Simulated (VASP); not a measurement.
All values below come from PBEsol GGA, VASP's PBE PAW potentials (set 64) (plane waves; VASP).

VASP input:

**INCAR**
```
# general
SYSTEM              = GaP
PREC                = Accurate
ENCUT               = 500
LREAL               = .FALSE.
LASPH               = .TRUE.

# electronic loop
EDIFF               = 1E-6   # SCF stop (eV)
NELM                = 100
ALGO                = Normal   # blocked Davidson
LMAXMIX             = 4   # l cut-off of mixed one-centre charges

# smearing
ISMEAR              = 0
SIGMA               = 0.05

# functional
GGA                 = PS   # PBEsol

# ions
IBRION              = 2
NSW                 = 30
ISIF                = 3
EDIFFG              = -0.01   # ionic stop

# output
LWAVE               = .FALSE.
LCHARG              = .FALSE.

# other
LATTICE_CONSTRAINTS = .FALSE. .FALSE. .TRUE.
```

POSCAR:
```
GaP
1
    3.8466510459     0.0000000000     0.0000000000
    0.0000000000     3.8466510459     0.0000000000
    0.0000000000     0.0000000000     5.4309752019
Ga P
2 2
Direct
  0.0000000000   0.0000000000   0.0000000000
  0.5000000000   0.5000000000   0.5000000000
  0.5000000000   0.0000000000   0.2500000000
  0.0000000000   0.5000000000   0.7500000000
```

File KPOINTS:
```
Automatic
0
gamma
  6 6 4
0 0 0
```

POTCAR, in this order: Ga_d P (PBE.64 set). Program: vasp_std.

What VASP printed:

OSZICAR:
```
       N       E                     dE             d eps       ncg     rms          rms(c)
DAV:   1     0.231799195050E+03    0.23180E+03   -0.17728E+04  1326   0.236E+03
DAV:   2     0.544174632262E+01   -0.22636E+03   -0.22151E+03  1456   0.466E+02
DAV:   3    -0.196095552029E+02   -0.25051E+02   -0.24376E+02  1566   0.126E+02
DAV:   4    -0.203957653014E+02   -0.78621E+00   -0.78487E+00  1716   0.237E+01
DAV:   5    -0.204116721565E+02   -0.15907E-01   -0.15894E-01  1642   0.300E+00    0.591E+00
DAV:   6    -0.199146311096E+02    0.49704E+00   -0.10049E+00  1902   0.166E+01    0.357E+00
DAV:   7    -0.198394783058E+02    0.75153E-01   -0.38764E-01  1520   0.395E+00    0.136E+00
DAV:   8    -0.198354982872E+02    0.39800E-02   -0.68020E-02  1628   0.382E+00    0.239E-01
DAV:   9    -0.198351376005E+02    0.36069E-03   -0.87126E-03  1608   0.187E+00    0.688E-02
DAV:  10    -0.198351818599E+02   -0.44259E-04   -0.98368E-04  1666   0.342E-01    0.338E-02
DAV:  11    -0.198352476562E+02   -0.65796E-04   -0.22663E-04  1684   0.145E-01    0.225E-02
DAV:  12    -0.198352432511E+02    0.44051E-05   -0.33645E-05  1578   0.539E-02    0.195E-02
DAV:  13    -0.198352433969E+02   -0.14577E-06   -0.82993E-07  1036   0.937E-03
   1 F= -.19835243E+02 E0= -.19835243E+02  d E =-.198352E+02
       N       E                     dE             d eps       ncg     rms          rms(c)
DAV:   1    -0.198354236318E+02   -0.18038E-03   -0.34500E-03  1746   0.843E-01    0.913E-02
DAV:   2    -0.198352821795E+02    0.14145E-03   -0.48049E-04  1634   0.394E-01    0.454E-02
DAV:   3    -0.198352339375E+02    0.48242E-04   -0.64704E-05  1938   0.125E-01    0.103E-02
DAV:   4    -0.198352313931E+02    0.25444E-05   -0.13987E-05  1470   0.442E-02    0.280E-03
DAV:   5    -0.198352313912E+02    0.19363E-08   -0.81552E-07   816   0.101E-02
   2 F= -.19835231E+02 E0= -.19835231E+02  d E =0.120057E-04
       N       E                     dE             d eps       ncg     rms          rms(c)
DAV:   1    -0.198353343439E+02   -0.10295E-03   -0.16287E-03  1714   0.597E-01    0.622E-02
DAV:   2    -0.198352672962E+02    0.67048E-04   -0.23254E-04  1648   0.273E-01    0.309E-02
DAV:   3    -0.198352440397E+02    0.23257E-04   -0.29087E-05  1914   0.874E-02    0.734E-03
DAV:   4    -0.198352422691E+02    0.17706E-05   -0.68714E-06  1374   0.315E-02    0.167E-03
DAV:   5    -0.198352420878E+02    0.18127E-06   -0.39950E-07   786   0.724E-03
   3 F= -.19835242E+02 E0= -.19835242E+02  d E =0.130910E-05
```

File OUTCAR:
```
------------------------ aborting loop because EDIFF is reached ----------------------------------------
  FORCE on cell =-STRESS in cart. coord.  units (eV):
  Direction    XX          YY          ZZ          XY          YZ          ZX
  --------------------------------------------------------------------------------------
  Total        0.0068539      0.0068539     -0.0054120      0.0000000      0.0000000     -0.0000000
  in kB        0.1366787      0.1366787     -0.1079241      0.0000000      0.0000000     -0.0000000
  external PRESSURE =       0.0551444 kB  Pullay stress =       0.0000000 kB
  volume of cell :       80.34
      direct lattice vectors                 reciprocal lattice vectors
     3.846651046  0.000000000  0.000000000     0.259966394  0.000000000  0.000000000
     0.000000000  3.846651046  0.000000000     0.000000000  0.259966394  0.000000000
     0.000000000  0.000000000  5.429784775     0.000000000  0.000000000  0.184169362
  FREE ENERGIE OF THE ION-ELECTRON SYSTEM (eV)
  ---------------------------------------------------
  free  energy   TOTEN  =       -19.8352420878 eV

  energy  without entropy=      -19.8352420878  energy(sigma->0) =      -19.83524209

 reached required accuracy - stopping structural energy minimisation
```
(Selected blocks of OUTCAR.)

### CONTCAR
```
GaP
   1.00000000000000
     3.8466510458999998    0.0000000000000000    0.0000000000000000
     0.0000000000000000    3.8466510458999998    0.0000000000000000
     0.0000000000000000    0.0000000000000000    5.4297847747512344
  Ga              P
     2     2
Direct
     0.0000000000000000    0.0000000000000000    0.0000000000000000
     0.5000000000000000    0.5000000000000000    0.5000000000000000
     0.5000000000000000    0.0000000000000000    0.2500000000000000
     0.0000000000000000    0.5000000000000000    0.7500000000000000
```

The compound is GaP in the zinc blende structure. This is a periodic bulk cell with its in-plane axes held, as in an epitaxial film, at a strain of +0 % and +0 %; only c relaxes. Unstrained zinc blende is cubic, so c should equal √2 a. That c comes out slightly shorter is an artefact of the 6×6×4 mesh, which doesn't keep the cubic symmetry, and not a real distortion. Symmetry was kept, so distortions that lower it aren't found.
